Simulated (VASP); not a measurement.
Here is the system:

```
CELL_PARAMETERS angstrom
     -1.91075     1.91075     6.78919
      1.91075    -1.91075     6.78919
      1.91075     1.91075    -6.78919
ATOMIC_POSITIONS crystal
  Rb 0.00000 0.00000 0.00000
  Co 0.75000 0.25000 0.50000
  Co 0.25000 0.75000 0.50000
  Se 0.34594 0.34594 0.00000
  Se 0.65406 0.65406 0.00000
```

All values below come from PBEsol GGA, VASP's PBE PAW potentials (set 64) (plane waves; VASP 6.6.1). Run with 400 eV cut-off, 13×13×13 Γ-centred mesh, tetrahedra with Blöchl corrections, potentials Rb_sv Co Se.

The run has a spin-polarised start. Other spin orders were not tried in this run.

Problem. Estimate the cell moment, energy per atom (σ→0), band gap (on the k-mesh) with the smallest direct gap where there is one.

Solution. 
```yaml
band gap (on the k-mesh): none (metal, semimetal or under 0.01 eV)
cell_moment: 1.84 μB
energy per atom (σ→0): -5.340 eV/atom
```

Problem. Give the moment on each site (PAW-sphere projection).

Solution. 
| site | moment (μB) |
|---|---|
| Rb1 | 0.01 |
| Co2 | 0.81 |
| Co3 | 0.81 |
| Se4 | 0.04 |
| Se5 | 0.04 |

The absolute energy has meaning only against runs of the same code, potentials and settings.

The structure comes from a computed database's Co2RbSe2 entry (I4/mmm); how it stands against other phases isn't given here. It was relaxed first, which changed the volume by -7 %.
